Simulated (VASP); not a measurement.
# LuGeIr (P1) in VASP: notebook, part 3 of 3

VASP 6.6.1. Earlier steps stand in the parts before.

### 4 Single point, PBE

INCAR

```
SYSTEM = LuGeIr
PREC = Accurate ; ENCUT = 520
EDIFF = 1E-6 ; ISMEAR = -1
SIGMA = 0.1 ; LREAL = .FALSE.
LASPH = .TRUE. ; NELM = 100
ALGO = Normal ; ISIF = 2
LWAVE = .FALSE. ; LCHARG = .FALSE.
GGA = PE ; NBANDS = 108
```

KPOINTS

```
Automatic mesh
0
G
  2 4 2
  0 0 0
```

POSCAR

```
LuGeIr
1.0
    6.7706410000      0.0762030000      0.1172780000
    0.0472350000      4.2303320000      0.0515970000
    0.1246860000      0.0884980000      7.3276560000
Ir Ge Lu
4 4 4
Direct
    0.1791721277      0.2470181179      0.5809950218
    0.3461162731      0.6968356377      0.0788696341
    0.6853567778      0.1991339528      0.9340439853
    0.8216413843      0.7895784194      0.4150218930
    0.7761193822      0.2131227337      0.6082674702
    0.7087315672      0.6636397700      0.1209515782
    0.3108766119      0.2545853320      0.9034192071
    0.1792553659      0.7129137985      0.4256836123
    0.4884929356      0.2244002624      0.2982865387
    1.0142380092      0.7531050915      0.8298656803
    0.0106227354      0.2556533198      0.1885816204
    0.4749981098      0.7436877888      0.6746646012
```

Potentials or basis: VASP PAW PBE potentials, release 64 (Ir, Ge_d, Lu).

Run with:

```bash
cat potpaw_PBE.64/Ir/POTCAR potpaw_PBE.64/Ge_d/POTCAR potpaw_PBE.64/Lu/POTCAR > POTCAR
mpirun -np 1 vasp_std > vasp.out
```

OUTCAR:

```text
SYSTEM = LuGeIr
   PREC = Accurate
   ENCUT = 520
   EDIFF = 1E-6
   ISMEAR = -1
   LREAL = .FALSE.
   LASPH = .TRUE.
   NELM = 100
   ISIF = 2
   GGA = PE

 ion  position               nearest neighbor table
   1  0.179  0.247  0.581-   8 2.25   8 2.55   7 2.56   5 2.74   9 2.90  10 2.95  12 2.97  10 3.02
                            12 3.04  11 3.13   4 3.41
   2  0.346  0.697  0.079-   7 2.32   6 2.49   7 2.67   9 2.72   8 2.75  10 2.95   9 2.98  11 3.05
                            12 3.06   3 3.25   3 3.30  11 3.34
   3  0.685  0.199  0.934-   6 2.43   5 2.44   7 2.56   6 2.62   9 2.95  11 2.95  10 2.98  12 3.14
                             2 3.25  12 3.28   2 3.30  10 3.33
   4  0.822  0.790  0.415-   5 2.32   6 2.39   8 2.44   5 2.81  11 2.84  12 2.98   9 3.01  11 3.07
                            10 3.35   1 3.41   9 3.47
   5  0.776  0.213  0.608-   4 2.32   3 2.44   1 2.74   4 2.81  12 2.90  10 2.98  12 3.04   9 3.04
                            10 3.31
   6  0.709  0.664  0.121-   4 2.39   3 2.43   2 2.49   3 2.62   9 2.69  11 2.70  10 2.94   9 3.07
                            11 3.33
   7  0.311  0.255  0.903-   2 2.32   1 2.56   3 2.56   2 2.67  12 2.85  11 2.87  10 2.93  12 2.94
                            10 3.03   9 3.17
   8  0.179  0.713  0.426-   1 2.25   4 2.44   1 2.55   2 2.75  12 2.76  11 2.91   9 3.05  11 3.07
                            10 3.14   9 3.15
   9  0.488  0.224  0.298-   6 2.69   2 2.72   1 2.90   3 2.95   2 2.98   4 3.01   5 3.04   8 3.05
                             6 3.07   8 3.15   7 3.17  11 3.36  12 3.39   4 3.47  12 3.57  11 3.60
  10  0.014  0.753  0.830-   7 2.93   6 2.94   2 2.95   1 2.95   3 2.98   5 2.98   1 3.02   7 3.03
                             8 3.14  12 3.28   5 3.31   3 3.33  11 3.33   4 3.35  11 3.42
  11  0.011  0.256  0.189-   6 2.70   4 2.84   7 2.87   8 2.91   3 2.95   2 3.05   4 3.07   8 3.07
                             1 3.13   6 3.33  10 3.33   2 3.34   9 3.36  10 3.42   9 3.60
  12  0.475  0.744  0.675-   8 2.76   7 2.85   5 2.90   7 2.94   1 2.97   4 2.98   5 3.04   1 3.04
                             2 3.06   3 3.14   3 3.28  10 3.28   9 3.39   9 3.57

  LATTYP: Found a triclinic cell.
 ALAT       =     8.5519134840
 B/A-ratio  =     1.1466486407
 C/A-ratio  =     0.4947325927
 COS(alpha) =     0.0026543304
 COS(beta)  =     0.5156917046
 COS(gamma) =     0.6214819018

  Lattice vectors:

 A1 = (  -0.1719210000,  -4.3188300000,  -7.3792530000)
 A2 = (   6.6459550000,  -0.0122950000,  -7.2103780000)
 A3 = (  -0.0472350000,  -4.2303320000,  -0.0515970000)

Analysis of symmetry for initial positions (statically):
=====================================================================
 Subroutine PRICEL returns:
 Original cell was already a primitive cell.

 Routine SETGRP: Setting up the symmetry group for a
 triclinic supercell.

 Subroutine GETGRP returns: Found  1 space group operations
 (whereof  1 operations were pure point group operations)
 out of a pool of  2 trial point group operations.

The static configuration has the point symmetry C_1 .

Analysis of symmetry for dynamics (positions and initial velocities):
=====================================================================
 Subroutine PRICEL returns:
 Original cell was already a primitive cell.

 Routine SETGRP: Setting up the symmetry group for a
 triclinic supercell.

 Subroutine GETGRP returns: Found  1 space group operations
 (whereof  1 operations were pure point group operations)
[... 94 lines left out ...]
   dimension x,y,z NGX =    50 NGY =   32 NGZ =   56
   dimension x,y,z NGXF=   100 NGYF=   64 NGZF=  112
   ions per type =               4   4   4
   NGX,Y,Z   is equivalent  to a cutoff of  12.27, 12.57, 12.70 a.u.
   NGXF,Y,Z  is equivalent  to a cutoff of  24.55, 25.15, 25.40 a.u.
 SYSTEM =  LuGeIr
   PREC   = accura    normal or accurate (medium, high low for compatibility)
   ISTART =      0    job   : 0-new  1-cont  2-samecut
   ICHARG =      2    charge: 1-file 2-atom 10-const
   ISPIN  =      1    spin polarized calculation?
   LNONCOLLINEAR =      F non collinear calculations
   LSORBIT =      F    spin-orbit coupling
   LASPH  =      T    aspherical Exc in radial PAW
   ENCUT  =  520.0 eV  38.22 Ry    6.18 a.u.  12.59  7.87 13.63*2*pi/ulx,y,z
   NELM   =    100;   NELMIN=  2; NELMDL= -5     # of ELM steps
   EDIFF  = 0.1E-05   stopping-criterion for ELM
   LREAL  =      F    real-space projection
   EDIFFG = 0.1E-04   stopping-criterion for IOM
   NSW    =      0    number of steps for IOM
   IBRION =     -1    ionic relax: 0-MD 1-quasi-New 2-CG
   NFREE  =      0    steps in history (QN), initial steepest desc. (CG)
   ISIF   =      2    stress and relaxation
   ISYM   =      2    0-nonsym 1-usesym 2-fastsym
   POTIM  = 0.5000    time-step for ionic-motion
   TEBEG  =    0.0;   TEEND  =   0.0 temperature during run
   PSTRESS=    0.0 pullay stress
   NELECT =     192.0000    total number of electrons
   NUPDOWN=      -1.0000    fix difference up-down
   EMIN   =  10.00;   EMAX   =-10.00  energy-range for DOS
   EFERMI =   0.00;   METHOD = LEGACY
   ISMEAR =    -1;   SIGMA  =   0.10  broadening in eV -4-tet -1-fermi 0-gaus
   EFERMI_NEDOS =   21; number of points for ismear=-14 and -15
   IALGO  =     38    algorithm
   IMIX   =      4    mixing-type and parameters
     AMIX     =   0.40;   BMIX     =  1.00
     AMIX_MAG =   1.60;   BMIX_MAG =  1.00
  volume/ion in A,a.u.               =      17.48       117.96
  Fermi-wavevector in a.u.,A,eV,Ry     =   1.589524  3.003764 34.376283  2.526586
  Thomas-Fermi vector in A             =   2.688360
   LORBIT       =      0    0 simple, 1 ext, 2 COOP (PROOUT), +10 PAW based schemes
   GGA     = PE    functional components
   LHFCALC =     F    Hartree Fock is set to
   AEXX    =    0.0000 exact exchange contribution
   IVDW    =     0    specifies the selected vdW correction
   LEPSILON=     F    determine dielectric tensor
   LRPA    =     F    only Hartree local field effects (RPA)
 non-spin polarized calculation
  energy-cutoff  :      520.00
  volume of cell :      209.76
 maximum number of plane-waves:      5664
   NGX = 25   NGY = 15   NGZ = 27

 number of electron     192.0000007 magnetization

 Free energy of the ion-electron system (eV)
  ---------------------------------------------------
  ext. energy  EPLUGINS =         0.00000000
  ---------------------------------------------------
  free energy    TOTEN  =       -79.89762875 eV

  energy without entropy =      -79.71638814  energy(sigma->0) =      -79.80700844

 E-fermi :   6.5792     XC(G=0): -12.5367

 val. band max:        6.5645778658   @ k =  -0.0000   0.2500   0.5000
 cond. band min:       6.5918648307   @ k =   0.5000   0.2500   0.5000
 fundamental gap:      0.0272869649
 Fermi energy:         6.5792043026

 k-point     1 :       0.0000    0.0000    0.0000
  band No.  band energies     occupation
      1     -49.3399      2.00000
      2     -49.2825      2.00000
      3     -49.2171      2.00000
      4     -49.1212      2.00000
      5     -20.2136      2.00000
      6     -20.1579      2.00000
[... 1321 lines left out ...]
    107      10.1048      0.00000
    108      10.2580      0.00000

------------------------ aborting loop because EDIFF is reached ----------------------------------------

  FORCE on cell =-STRESS in cart. coord.  units (eV):
  Direction    XX          YY          ZZ          XY          YZ          ZX
  --------------------------------------------------------------------------------------
  -------------------------------------------------------------------------------------
  Total       12.8390368     18.8743145     18.9140688     -2.0582768     -1.8280257      0.1933596
  in kB       98.0659656    144.1640765    144.4677242    -15.7213430    -13.9626598      1.4769018
  external PRESSURE =     128.8992554 kB  Pullay stress =       0.0000000 kB

 VOLUME and BASIS-vectors are now :
 -----------------------------------------------------------------------------
  energy-cutoff  :      520.00
  volume of cell :      209.76
      direct lattice vectors                 reciprocal lattice vectors
     6.770641000  0.076203000  0.117278000     0.147757941 -0.001619407 -0.002494663
     0.047235000  4.230332000  0.051597000    -0.002612547  0.236451526 -0.002811232
     0.124686000  0.088498000  7.327656000    -0.002346447 -0.001639033  0.136529010

 POSITION                                       TOTAL-FORCE (eV/Angst)
 -----------------------------------------------------------------------------------
      1.29722      1.11004      4.29109        -0.411744     -2.525507      1.411371
      2.38618      2.98120      0.65448        -0.450914      2.672143      0.207173
      4.76617      0.97729      6.93500        -0.497793     -0.459599      0.165822
      5.65208      3.43952      3.17824         0.110350     -2.024127      0.656319
      5.34074      1.01455      4.55919         0.376827      2.278848      0.468361
      4.84499      2.87213      1.00365        -0.049304      2.712092     -1.289715
      2.22950      1.18062      6.66954        -0.233290     -2.367164     -0.925454
      1.30042      3.06719      3.17707         0.606701      2.709743     -2.531423
      3.35520      1.01291      2.25461        -0.062458     -1.415718      1.089316
      0.23545      3.26041      6.12150        -1.058580     -0.151834     -0.919753
      0.10751      1.09900      1.39630         0.302085     -1.292517      0.882397
      3.33529      3.24195      5.03779         1.368121     -0.136361      0.785586
 -----------------------------------------------------------------------------------
    total drift:                               -0.000880      0.000812     -0.000270

  FREE ENERGIE OF THE ION-ELECTRON SYSTEM (eV)
  ---------------------------------------------------
  free  energy   TOTEN  =       -79.8976287491 eV

  energy  without entropy=      -79.7163881364  energy(sigma->0) =      -79.80700844
```

Run time: 6.2 min. Hardware: 1 thread of Intel Xeon Platinum 8488C (Sapphire Rapids), shared host; peak memory 0.4 GiB.

Results:

```yaml
Free_energy: -79.8976 eV
Pressure: 12.9 GPa
Largest_force: 3.758 eV/Å
Band_gap_on_the_k_mesh: zero (bands 96 and 97 overlap by 1.18 eV)
```

Forces on the atoms (eV/Å):
```
Ir  -0.412 -2.526  1.411
Ir  -0.451  2.672  0.207
Ir  -0.498 -0.460  0.166
Ir   0.110 -2.024  0.656
Ge   0.377  2.279  0.468
Ge  -0.049  2.712 -1.290
Ge  -0.233 -2.367 -0.925
Ge   0.607  2.710 -2.531
Lu  -0.062 -1.416  1.089
Lu  -1.059 -0.152 -0.920
Lu   0.302 -1.293  0.882
Lu   1.368 -0.136  0.786
```

Stress tensor (GPa, compression positive):
```
 9.81 -1.57  0.15
-1.57 14.42 -1.40
 0.15 -1.40 14.45
```

Caveat: the k points lie up to 0.46 Å⁻¹ apart, too coarse for converged energies and pressures of a metal; spin-orbit coupling is left out, which moves the levels of the heavy elements; forces of over 1 eV/Å act on the atoms, so gaps and moduli don't describe the material at rest.

### 5 Summary

```tsv
cell	gap on the mesh (eV)	pressure (GPa)	largest force (eV/Å)
as given, atomic positions A	none	12.0	3.10
as given, atomic positions B	none	12.3	2.79
as given, atomic positions C	none	12.9	3.76
```

Alike in all rows: task single point; level PBE; potentials or basis VASP PAW PBE potentials, release 64 (Ir, Ge_d, Lu); no spin polarisation; k mesh 2 × 4 × 2; cutoff (eV) 520; smearing fermi-dirac 0.1 eV.

Caveats: all runs use coarse meshes; spin-orbit coupling is left out, which moves the levels of the heavy elements; forces of over 1 eV/Å act on the atoms, so gaps and moduli don't describe the material at rest.

Absolute energies hang on the potentials; compare differences alone.

The gap in the log of VASP goes by the Fermi energy; the results here count the filled bands.